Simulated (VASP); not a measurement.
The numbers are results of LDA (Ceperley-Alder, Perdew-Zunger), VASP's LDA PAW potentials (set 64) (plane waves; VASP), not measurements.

The input files of a VASP run:

**KPOINTS**
```
Automatic mesh
0
Gamma
6 6 6
0 0 0
```

POSCAR:
```
NaHO
1
    1.6632542140    -5.2956598172     0.0000000000
    1.6632542140     5.2956598172    -0.0000000000
    0.0000000000    -0.0000000000     3.2803378815
Na H O
2 2 2
Direct
  0.3396566617   0.6603433383   0.2500000000
  0.6603433383   0.3396566617   0.7500000000
  0.0356611352   0.9643388648   0.2500000000
  0.9643388648   0.0356611352   0.7500000000
  0.8718763530   0.1281236470   0.7500000000
  0.1281236470   0.8718763530   0.2500000000
```

INCAR:
```
! general
SYSTEM  =  NaHO
PREC    =  Accurate
ENCUT   =  520
LREAL   =  .FALSE.
LASPH   =  .TRUE.

! electronic loop
EDIFF   =  1E-6
NELM    =  100
ALGO    =  Normal

! smearing
ISMEAR  =  0
SIGMA   =  0.05

! ions
IBRION  =  2
NSW     =  60
ISIF    =  3
EDIFFG  =  -0.02

! output
LWAVE   =  .FALSE.
LCHARG  =  .FALSE.
```

POTCAR, in this order: Na_pv H O (LDA.64 set). Program: vasp_std.

The resulting files:

OSZICAR:
```
...
DAV:   5    -0.294371718863E+02    0.89378E-07   -0.44997E-07   940   0.110E-02
  14 F= -.29437172E+02 E0= -.29437172E+02  d E =-.109252E-03
       N       E                     dE             d eps       ncg     rms          rms(c)
DAV:   1    -0.294380218745E+02   -0.84990E-03   -0.15675E-02  2392   0.174E+00    0.174E-01
DAV:   2    -0.294375014647E+02    0.52041E-03   -0.24682E-03  1990   0.391E-01    0.571E-02
DAV:   3    -0.294374457367E+02    0.55728E-04   -0.88471E-05  2200   0.135E-01    0.303E-02
DAV:   4    -0.294374216739E+02    0.24063E-04   -0.17951E-05  2444   0.798E-02    0.411E-03
DAV:   5    -0.294374206968E+02    0.97714E-06   -0.32427E-06  1418   0.232E-02
  15 F= -.29437421E+02 E0= -.29437421E+02  d E =-.358063E-03
       N       E                     dE             d eps       ncg     rms          rms(c)
DAV:   1    -0.294399617444E+02   -0.25401E-02   -0.62850E-02  2392   0.349E+00    0.348E-01
DAV:   2    -0.294378832980E+02    0.20784E-02   -0.98102E-03  1990   0.783E-01    0.114E-01
DAV:   3    -0.294376600263E+02    0.22327E-03   -0.35234E-04  2208   0.271E-01    0.606E-02
DAV:   4    -0.294375639802E+02    0.96046E-04   -0.71656E-05  2456   0.160E-01    0.819E-03
DAV:   5    -0.294375601968E+02    0.37834E-05   -0.14112E-05  2212   0.466E-02    0.240E-03
DAV:   6    -0.294375597682E+02    0.42858E-06   -0.75803E-07  1006   0.126E-02
  16 F= -.29437560E+02 E0= -.29437560E+02  d E =-.497134E-03
       N       E                     dE             d eps       ncg     rms          rms(c)
DAV:   1    -0.294377461769E+02   -0.18598E-03   -0.46096E-03  2380   0.951E-01    0.944E-02
DAV:   2    -0.294375932887E+02    0.15289E-03   -0.71954E-04  1994   0.213E-01    0.311E-02
DAV:   3    -0.294375768307E+02    0.16458E-04   -0.25752E-05  2154   0.733E-02    0.165E-02
DAV:   4    -0.294375697675E+02    0.70632E-05   -0.50874E-06  1850   0.433E-02    0.206E-03
DAV:   5    -0.294375694860E+02    0.28152E-06   -0.82351E-07   972   0.135E-02
  17 F= -.29437569E+02 E0= -.29437569E+02  d E =-.506852E-03
       N       E                     dE             d eps       ncg     rms          rms(c)
DAV:   1    -0.294375873232E+02   -0.17556E-04   -0.44251E-04  2392   0.293E-01    0.294E-02
DAV:   2    -0.294375725090E+02    0.14814E-04   -0.70781E-05  1986   0.668E-02    0.958E-03
DAV:   3    -0.294375709458E+02    0.15631E-05   -0.24387E-06  1572   0.228E-02    0.508E-03
DAV:   4    -0.294375702840E+02    0.66179E-06   -0.54252E-07   942   0.133E-02
  18 F= -.29437570E+02 E0= -.29437570E+02  d E =-.507650E-03
       N       E                     dE             d eps       ncg     rms          rms(c)
DAV:   1    -0.294375737368E+02   -0.27910E-05   -0.89216E-05  2352   0.130E-01    0.131E-02
DAV:   2    -0.294375707624E+02    0.29744E-05   -0.13975E-05  1908   0.302E-02    0.428E-03
DAV:   3    -0.294375704469E+02    0.31554E-06   -0.43857E-07   942   0.103E-02
  19 F= -.29437570E+02 E0= -.29437570E+02  d E =-.507813E-03
       N       E                     dE             d eps       ncg     rms          rms(c)
DAV:   1    -0.294375817545E+02   -0.10992E-04   -0.11638E-04  2080   0.136E-01    0.119E-02
DAV:   2    -0.294375790514E+02    0.27031E-05   -0.10965E-05  1898   0.277E-02    0.389E-03
DAV:   3    -0.294375788197E+02    0.23165E-06   -0.41192E-07   942   0.920E-03
  20 F= -.29437579E+02 E0= -.29437579E+02  d E =-.837285E-05
       N       E                     dE             d eps       ncg     rms          rms(c)
DAV:   1    -0.294376313440E+02   -0.52293E-04   -0.10487E-03  2010   0.397E-01    0.371E-02
DAV:   2    -0.294376050210E+02    0.26323E-04   -0.10455E-04  1940   0.830E-02    0.123E-02
DAV:   3    -0.294376027387E+02    0.22823E-05   -0.42832E-06  2032   0.271E-02    0.611E-03
DAV:   4    -0.294376017409E+02    0.99782E-06   -0.74751E-07   962   0.167E-02
  21 F= -.29437602E+02 E0= -.29437602E+02  d E =-.312940E-04
       N       E                     dE             d eps       ncg     rms          rms(c)
DAV:   1    -0.294377553121E+02   -0.15257E-03   -0.42072E-03  2028   0.801E-01    0.739E-02
DAV:   2    -0.294376506048E+02    0.10471E-03   -0.41841E-04  1938   0.166E-01    0.244E-02
DAV:   3    -0.294376416060E+02    0.89988E-05   -0.17107E-05  2112   0.542E-02    0.121E-02
DAV:   4    -0.294376377085E+02    0.38975E-05   -0.33030E-06  1670   0.334E-02    0.209E-03
DAV:   5    -0.294376375476E+02    0.16086E-06   -0.71277E-07   960   0.117E-02
  22 F= -.29437638E+02 E0= -.29437638E+02  d E =-.671008E-04
       N       E                     dE             d eps       ncg     rms          rms(c)
DAV:   1    -0.294381349355E+02   -0.49723E-03   -0.16787E-02  2012   0.160E+00    0.147E-01
DAV:   2    -0.294377202383E+02    0.41470E-03   -0.16506E-03  1936   0.332E-01    0.485E-02
DAV:   3    -0.294376846634E+02    0.35575E-04   -0.68931E-05  2118   0.109E-01    0.241E-02
DAV:   4    -0.294376695328E+02    0.15131E-04   -0.14886E-05  2492   0.667E-02    0.498E-03
DAV:   5    -0.294376687814E+02    0.75134E-06   -0.36631E-06  1572   0.201E-02
  23 F= -.29437669E+02 E0= -.29437669E+02  d E =-.983345E-04
       N       E                     dE             d eps       ncg     rms          rms(c)
DAV:   1    -0.294376836988E+02   -0.14166E-04   -0.46075E-04  1890   0.216E-01    0.119E-02
DAV:   2    -0.294376814429E+02    0.22559E-05   -0.14438E-05  2146   0.340E-02    0.536E-03
DAV:   3    -0.294376809088E+02    0.53404E-06   -0.82642E-07  1134   0.118E-02
  24 F= -.29437681E+02 E0= -.29437681E+02  d E =-.121274E-04
       N       E                     dE             d eps       ncg     rms          rms(c)
DAV:   1    -0.294377397512E+02   -0.58308E-04   -0.41252E-03  1894   0.641E-01    0.373E-02
DAV:   2    -0.294377175977E+02    0.22153E-04   -0.13509E-04  2154   0.104E-01    0.164E-02
DAV:   3    -0.294377128747E+02    0.47231E-05   -0.81836E-06  2460   0.358E-02    0.719E-03
DAV:   4    -0.294377116651E+02    0.12095E-05   -0.25709E-06  1642   0.191E-02    0.232E-03
DAV:   5    -0.294377115571E+02    0.10802E-06   -0.67681E-07   992   0.896E-03
  25 F= -.29437712E+02 E0= -.29437712E+02  d E =-.427757E-04
       N       E                     dE             d eps       ncg     rms          rms(c)
DAV:   1    -0.294378570503E+02   -0.14539E-03   -0.16561E-02  1888   0.129E+00    0.736E-02
DAV:   2    -0.294377718802E+02    0.85170E-04   -0.53923E-04  2134   0.209E-01    0.325E-02
DAV:   3    -0.294377534612E+02    0.18419E-04   -0.32979E-05  2466   0.715E-02    0.142E-02
DAV:   4    -0.294377489083E+02    0.45530E-05   -0.11317E-05  2722   0.378E-02    0.500E-03
DAV:   5    -0.294377483992E+02    0.50902E-06   -0.26892E-06  1404   0.127E-02
  26 F= -.29437748E+02 E0= -.29437748E+02  d E =-.796178E-04
       N       E                     dE             d eps       ncg     rms          rms(c)
DAV:   1    -0.294377616244E+02   -0.12716E-04   -0.14160E-03  1890   0.378E-01    0.210E-02
DAV:   2    -0.294377548923E+02    0.67320E-05   -0.44587E-05  2128   0.607E-02    0.946E-03
DAV:   3    -0.294377532816E+02    0.16108E-05   -0.28383E-06  1820   0.211E-02    0.402E-03
DAV:   4    -0.294377528909E+02    0.39065E-06   -0.82122E-07  1010   0.105E-02
  27 F= -.29437753E+02 E0= -.29437753E+02  d E =-.841095E-04
       N       E                     dE             d eps       ncg     rms          rms(c)
DAV:   1    -0.294377832398E+02   -0.29958E-04   -0.10551E-03  1876   0.276E-01    0.114E-02
DAV:   2    -0.294377828766E+02    0.36323E-06   -0.18298E-05  1990   0.395E-02    0.656E-03
DAV:   3    -0.294377819641E+02    0.91250E-06   -0.19202E-06  1580   0.114E-02
  28 F= -.29437782E+02 E0= -.29437782E+02  d E =-.290731E-04
```

OUTCAR:
```
------------------------ aborting loop because EDIFF is reached ----------------------------------------
  FORCE on cell =-STRESS in cart. coord.  units (eV):
  Direction    XX          YY          ZZ          XY          YZ          ZX
  --------------------------------------------------------------------------------------
  Total        0.0624206      0.0418788      0.0722558      0.0000000      0.0000000      0.0000000
  in kB        1.7545139      1.1771261      2.0309624      0.0000000      0.0000000      0.0000000
  external PRESSURE =       1.6542008 kB  Pullay stress =       0.0000000 kB
  volume of cell :       57.00
      direct lattice vectors                 reciprocal lattice vectors
     1.666265868 -5.210916325  0.000000000     0.300072161 -0.095952414  0.000000000
     1.666265868  5.210916325 -0.000000000     0.300072161  0.095952414 -0.000000000
     0.000000000  0.000000000  3.282413288     0.000000000  0.000000000  0.304653897
  FREE ENERGIE OF THE ION-ELECTRON SYSTEM (eV)
  ---------------------------------------------------
  free  energy   TOTEN  =       -29.4377819641 eV

  energy  without entropy=      -29.4377819641  energy(sigma->0) =      -29.43778196

 reached required accuracy - stopping structural energy minimisation
```
(Selected blocks of OUTCAR.)

File CONTCAR:
```
NaHO
   1.00000000000000
     1.6662658675653856   -5.2109163254960640    0.0000000000000000
     1.6662658675653856    5.2109163254960640   -0.0000000000000000
     0.0000000000000000    0.0000000000000000    3.2824132882493320
  Na              H               O
     2     2     2
Direct
     0.3410437249858889    0.6589562750141109    0.2500000000000000
     0.6589562750141109    0.3410437249858889    0.7500000000000000
     0.0320690789418098    0.9679309210581898    0.2500000000000000
     0.9679309210581898    0.0320690789418098    0.7500000000000000
     0.8739160583309901    0.1260839416690101    0.7500000000000000
     0.1260839416690101    0.8739160583309901    0.2500000000000000
```

OUTCAR:
```
 val. band max:       -0.2399158014   @ k =   0.0000   0.0000   0.0000

 cond. band min:       2.9049408703   @ k =   0.0000   0.0000   0.0000


 Fermi energy:         0.0621366244

 k-point     1 :       0.0000    0.0000    0.0000
  band No.  band energies     occupation
      1     -21.1655      2.00000
      2     -21.0643      2.00000
      3     -21.0004      2.00000
      4     -20.9931      2.00000
      5     -20.9298      2.00000
      6     -20.9199      2.00000
      7     -17.6608      2.00000
      8     -16.7495      2.00000
      9      -5.9052      2.00000
     10      -3.7676      2.00000
     11      -0.8789      2.00000
     12      -0.6687      2.00000
     13      -0.5046      2.00000
     14      -0.2399      2.00000
     15       2.9049      0.00000
     16       8.3597      0.00000
     17       8.8718      0.00000
     18      10.7726      0.00000

 k-point     2 :       0.1667   -0.0000    0.0000
  band No.  band energies     occupation
      1     -21.1630      2.00000
      2     -21.1076      2.00000
      3     -20.9910      2.00000
      4     -20.9852      2.00000
      5     -20.9705      2.00000
      6     -20.9219      2.00000
      7     -17.5683      2.00000
      8     -16.7110      2.00000
      9      -5.7991      2.00000
     10      -3.8182      2.00000
     11      -1.2664      2.00000
     12      -0.8596      2.00000
     13      -0.8442      2.00000
     14      -0.2659      2.00000
     15       3.6738      0.00000
     16       8.3196      0.00000
     17       8.8420      0.00000
     18      10.4255      0.00000

 k-point     3 :       0.3333    0.0000    0.0000
  band No.  band energies     occupation
      1     -21.1804      2.00000
      2     -21.1788      2.00000
      3     -21.0168      2.00000
      4     -20.9930      2.00000
      5     -20.9659      2.00000
      6     -20.9294      2.00000
      7     -17.3878      2.00000
      8     -16.6348      2.00000
      9      -5.5584      2.00000
...
```

The structure comes from a computed database's NaHO entry (Cmcm); how it stands against other phases isn't given here. This run relaxes it. Symmetry was kept, so distortions that lower it aren't found. The start is the result of an earlier pass.
